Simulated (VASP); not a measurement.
Method: optB86b-vdW, VASP's PBE PAW potentials (set 64) (plane waves; VASP).

The input files of a VASP run:

### INCAR
```
AGGAC=0.0
ALGO=Normal
EDIFF=1E-7
ENCUT=520
GGA=MK
ICHARG=11
ISMEAR=0
LASPH=.TRUE.
LCHARG=.FALSE.
LMAXMIX=6
LORBIT=11
LREAL=.FALSE.
LUSE_VDW=.TRUE.
LWAVE=.FALSE.
NELM=100
PARAM1=0.1234
PARAM2=1.0
PREC=Accurate
SIGMA=0.05
SYSTEM=EuS
```

### KPOINTS
```
k-points along high-symmetry lines
15
Line-mode
Reciprocal
  0.000000   0.000000   0.000000 ! GAMMA
  0.500000   0.000000   0.500000 ! X

  0.500000   0.000000   0.500000 ! X
  0.625000   0.250000   0.625000 ! U

  0.375000   0.375000   0.750000 ! K
  0.000000   0.000000   0.000000 ! GAMMA

  0.000000   0.000000   0.000000 ! GAMMA
  0.500000   0.500000   0.500000 ! L

  0.500000   0.500000   0.500000 ! L
  0.500000   0.250000   0.750000 ! W

  0.500000   0.250000   0.750000 ! W
  0.500000   0.000000   0.500000 ! X
```

### POSCAR
```
EuS
1
    0.0000000000     2.9110576484     2.9110576484
    2.9110576484     0.0000000000     2.9110576484
    2.9110576484     2.9110576484     0.0000000000
Eu S
1 1
Direct
  0.0000000000   0.0000000000   0.0000000000
  0.5000000000   0.5000000000   0.5000000000
```

POTCAR, in this order: Eu_2 S (PBE.64 set). Program: vasp_std. Read from the step before: CHGCAR.

What VASP printed:

OSZICAR:
```
       N       E                     dE             d eps       ncg     rms          rms(c)
DAV:   1     0.715751431254E+02    0.71575E+02   -0.59103E+03  2068   0.112E+03
DAV:   2     0.955699440316E+00   -0.70619E+02   -0.66496E+02  2901   0.288E+02
DAV:   3    -0.537115617359E+01   -0.63269E+01   -0.56864E+01  3185   0.634E+01
DAV:   4    -0.551772476624E+01   -0.14657E+00   -0.14614E+00  3210   0.777E+00
DAV:   5    -0.552011784861E+01   -0.23931E-02   -0.23879E-02  3092   0.872E-01
DAV:   6    -0.552018104136E+01   -0.63193E-04   -0.63164E-04  3216   0.133E-01
DAV:   7    -0.552018168574E+01   -0.64438E-06   -0.64433E-06  3034   0.135E-02
DAV:   8    -0.552018169640E+01   -0.10659E-07   -0.10668E-07  2693   0.175E-03
   1 F= -.55201817E+01 E0= -.55201817E+01  d E =-.104049E-14
```

### OUTCAR
```
 val. band max:        2.0483186453   @ k =   0.0000   0.0000   0.0000

 cond. band min:       3.9489694241   @ k =   0.5000   0.0000   0.5000



 k-point     1 :       0.0000    0.0000    0.0000
  band No.  band energies     occupation
      1     -13.9058      2.00000
      2     -13.9058      2.00000
      3     -13.9058      2.00000
      4      -9.0786      2.00000
      5       2.0483      2.00000
      6       2.0483      2.00000
      7       2.0483      2.00000
      8       6.0670      0.00000
      9       6.0670      0.00000
     10       6.0670      0.00000
     11       6.1234      0.00000

 k-point     2 :       0.0357    0.0000    0.0357
  band No.  band energies     occupation
      1     -13.9148      2.00000
      2     -13.9077      2.00000
      3     -13.9077      2.00000
      4      -9.0589      2.00000
      5       1.9289      2.00000
      6       2.0324      2.00000
      7       2.0324      2.00000
      8       6.0227      0.00000
      9       6.1278      0.00000
     10       6.1278      0.00000
     11       6.2041      0.00000

 k-point     3 :       0.0714    0.0000    0.0714
  band No.  band energies     occupation
      1     -13.9404      2.00000
      2     -13.9132      2.00000
      3     -13.9132      2.00000
      4      -9.0028      2.00000
      5       1.6252      2.00000
      6       1.9887      2.00000
      7       1.9887      2.00000
      8       5.8978      0.00000
      9       6.3056      0.00000
     10       6.3058      0.00000
     11       6.3713      0.00000

 k-point     4 :       0.1071    0.0000    0.1071
  band No.  band energies     occupation
      1     -13.9791      2.00000
      2     -13.9220      2.00000
      3     -13.9220      2.00000
      4      -8.9187      2.00000
      5       1.2402      2.00000
      6       1.9265      2.00000
      7       1.9265      2.00000
      8       5.7123      0.00000
      9       6.5421      0.00000
     10       6.5881      0.00000
...
```

The 4f electrons are frozen in the core of the lanthanide potential, so 4f levels, which can set the real gap, and their magnetism are missing. The density is held fixed in this step, so its total energy and stress have no physical meaning.

The compound is EuS in the rock salt structure. It was relaxed first, which changed the volume by -7 %.
